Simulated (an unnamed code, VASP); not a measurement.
# TiSi3O8 (amorphous 75SiO2-25TiO2 (mol %)) in two plane-wave programs, part 2 of 2

One calculation is typed for both programs; each brings its own data sets. How far apart do they land? Of the first pair: The structure shown is the start of the unnamed-code relaxation below; VASP solves that cell, so the two are compared at the walk's first step.

VASP 6.6.1 and the unnamed code.

So far. Step 4 (Comparison): The forces differ by 21 meV/Å r.m.s., which is 2.6 % of the r.m.s. force of 0.833 eV/Å (both taken over all components). Step 5 (unnamed code: relaxation, PBE): This is the run of step 2 again, met here at its other cell.

## (6) VASP: single point, PBE, relaxed cell, pair 2

Level of this step: PBE, no spin polarisation; plane waves and PAW (Si, Ti_sv, O) (VASP).

The same cell, functional, mesh and smearing now go to VASP, with its own data sets.

File INCAR:

```
SYSTEM = TiSi3O8
PREC = Accurate
ENCUT = 600
EDIFF = 1E-06
NELM = 120
ISMEAR = -1
SIGMA = 0.025
LREAL = Auto
ALGO = Normal
GGA = PE
NBANDS = 360
LASPH = .TRUE.
LORBIT = 11
LWAVE = .FALSE.
LCHARG = .FALSE.
ISIF = 2
GGA_COMPAT = .FALSE.
EFERMI = MIDGAP
NCORE = 2
```

File POSCAR:

```
TiSi3O8
1.0
   11.4632200000      0.1232310000     -0.0554650000
    0.1232310000     11.0418220000      0.5591140000
   -0.0554650000      0.5591140000     11.1757580000
Si Ti O
24 8 64
Direct
    0.5334900000      0.8333500000      0.2200400000
    0.9880100000      0.9326500000      0.1019000000
    0.3013600000      0.9325600000      0.2974600000
    0.7820100000      0.6206400000      0.7208700000
    0.7049100000      0.6257400000      0.3403800000
    0.0616500000      0.8977900000      0.3792900000
    0.3639300000      0.1154300000      0.9809700000
    0.6158600000      0.0779900000      0.1086200000
    0.0188600000      0.4971300000      0.1122100000
    0.6882100000      0.1517800000      0.3629100000
    0.6059700000      0.9967600000      0.5954900000
    0.2368300000      0.8849500000      0.0383000000
    0.9393000000      0.1445800000      0.4574900000
    0.2820600000      0.6314600000      0.7417600000
    0.0328200000      0.4223700000      0.3984400000
    0.7955100000      0.1535200000      0.8992500000
    0.2311100000      0.1934300000      0.1946000000
    0.2442200000      0.6113200000      0.0154600000
    0.5524600000      0.7288600000      0.9862500000
    0.5366900000      0.4458800000      0.9673900000
    0.3896000000      0.4134400000      0.1689700000
    0.9200600000      0.6659900000      0.4796500000
    0.5334100000      0.7554500000      0.7219300000
    0.8710500000      0.0188800000      0.6944400000
    0.7002900000      0.3760600000      0.1995400000
    0.6562000000      0.3662400000      0.7285300000
    0.2858600000      0.4144800000      0.5495700000
    0.3573600000      0.1189300000      0.6956200000
    0.5576500000      0.4182100000      0.4379100000
    0.9573300000      0.2343700000      0.1005300000
[... 60 atom lines left out ...]
    0.7070600000      0.0916400000      0.0008900000
    0.5069000000      0.4164600000      0.2551200000
    0.8438200000      0.6732700000      0.8360400000
    0.2617300000      0.1780200000      0.0535800000
    0.2538000000      0.8707500000      0.1828600000
    0.6453400000      0.1635600000      0.2189700000
```

File KPOINTS:

```
Automatic mesh
0
Gamma
1 1 1
0 0 0
```

PAW data sets: Si, Ti_sv and O (PBE family, release 64).

Launch:

```
> mpirun -np 8 vasp_gam
```

The log of the run:

```text
[... set-up lines as in an earlier step ...]
 entering main loop
       N       E                     dE             d eps       ncg     rms          rms(c)
DAV:   1     0.773149987203E+04    0.77315E+04   -0.35610E+05   720   0.185E+03
DAV:   2     0.222640305915E+03   -0.75089E+04   -0.70563E+04   840   0.480E+02
DAV:   3    -0.844689422350E+03   -0.10673E+04   -0.10549E+04   792   0.196E+02
DAV:   4    -0.915843866517E+03   -0.71154E+02   -0.70908E+02  1072   0.503E+01
[...]
DAV:  19    -0.775638870746E+03   -0.52211E-06   -0.61381E-05   904   0.200E-02    0.161E-02
DAV:  20    -0.775638869389E+03    0.13575E-05   -0.63665E-06   840   0.748E-03    0.846E-03
DAV:  21    -0.775638868756E+03    0.63240E-06   -0.36124E-06   704   0.573E-03
   1 F= -.77563887E+03 E0= -.77563887E+03  d E =-.461985E-18
```

From OUTCAR (step 6):

```text
  Total        0.1403733      0.1052856      0.0587157     -0.0176262      0.0104249      0.0776144
  in kB        0.1594180      0.1195699      0.0666818     -0.0200176      0.0118393      0.0881445
  external PRESSURE =       0.1152233 kB  Pullay stress =       0.0000000 kB

 POSITION                                       TOTAL-FORCE (eV/Angst)
 -----------------------------------------------------------------------------------
      6.20600      9.39047      2.89546         0.008956     -0.016010      0.049318
     11.43506     10.47688      1.60547        -0.003380     -0.048599      0.009774
      3.55298     10.50061      3.82903         0.020638     -0.021453      0.055701
      9.00085      7.35241      8.35990         0.012222      0.029770     -0.026365
      8.13877      7.18649      4.11477         0.003126      0.052625     -0.032083
      0.79631     10.13290      4.73740        -0.009070     -0.029156      0.036722
      4.13162      1.86788     11.00744         0.032281      0.032522     -0.014097
      7.06332      0.99778      1.22336         0.023330      0.027604     -0.005882
      0.27123      5.55428      1.53094        -0.005442      0.045470      0.046706
[...]
7.98267      8.08853      0.65746        -0.037259      0.009668      0.020204
      8.14102      2.96995      8.92801         0.008487     -0.050186      0.011766
      1.07036      2.19546      2.45234        -0.049580     -0.005779      0.021368
      3.09180      6.81452     10.13962        -0.000002     -0.000323      0.023198
[...]
-----------------------------------------------------------------------------------
    total drift:                               -0.021860     -0.031040      0.013037

  FREE ENERGIE OF THE ION-ELECTRON SYSTEM (eV)
  ---------------------------------------------------
  free  energy   TOTEN  =      -775.6388687562 eV

  energy  without entropy=     -775.6388687562  energy(sigma->0) =     -775.63886876

[... 3 further parts left out ...]
[key lines of the parts left out:]
E-fermi :   1.9836
```

The run ends at a pressure of 0.01 GPa, with forces up to 0.11 eV/Å.

## (7) Side by side

What differs besides the data sets and the points named for the pairs above, as far as they apply: the cutoff is 420 eV in the unnamed code and 600 eV in VASP (PREC = Accurate, projectors in real space). Total energies have different zeros and are not compared.

Both answers:

| quantity | unnamed code | VASP | difference |
| --- | --- | --- | --- |
| pressure (GPa) | 0.00 | 0.01 | -0.01 |
| gap on the k mesh (eV) | 2.177 | 2.149 | +0.028 |

Forces on 7 of the 96 atoms, those with the largest forces and the largest differences (eV/Å; atoms numbered as in POSCAR):

| atom | unnamed code x, y, z | VASP x, y, z |
| --- | --- | --- |
| Ti25 | -0.006, -0.004, 0.004 | -0.078, -0.027, 0.052 |
| Ti28 | -0.007, -0.030, -0.001 | -0.018, -0.099, 0.001 |
| Ti29 | -0.004, -0.003, 0.000 | -0.005, -0.052, -0.079 |
| Ti31 | -0.022, -0.003, 0.014 | -0.061, -0.032, -0.081 |
| O63 | 0.023, 0.010, -0.013 | 0.041, 0.061, -0.055 |
| O68 | 0.011, -0.002, 0.000 | 0.045, -0.069, 0.034 |
| O77 | 0.016, 0.008, 0.002 | 0.075, 0.073, 0.027 |

The forces differ by 25 meV/Å r.m.s., where the r.m.s. force is 0.007 eV/Å in the unnamed code and 0.027 eV/Å in VASP: the atoms lie near their places of rest in the unnamed code, so a percentage would say little (all taken over all components). A gap on the mesh is an upper bound, since the band edges may lie between its points.

## (8) What came out

```json
{
  "r.m.s. force difference (single point, PBE, start cell, pair 1)": "2.6 % of the r.m.s. force",
  "r.m.s. force difference (single point, PBE, relaxed cell, pair 2)": "25 meV/Å"
}
```

What this shows: The r.m.s. force difference is 25 meV/Å (single point, PBE, relaxed cell, pair 2), beyond the 12 meV/Å picked in this series as the mark of a large difference. What causes the difference of the single point, PBE, relaxed cell, pair 2 pair stays open here. How closely two codes agree says nothing of how well the functional describes the real material.

[Lines on the potential files, build, host, timing and source positions are cut from VASP's logs without a mark.]

[Logs are printed without paths, hosts, clocks, repeated set-up lines and the standing remarks that a program may print on its own settings, such as how far it seeks lower states.]

[Hosts, paths, dates, database ids (printed as entryN), source tags and the programs' standing remarks are cut or masked in the printed files.]

[VASP runs that did not converge can be left out without a line of their own.]
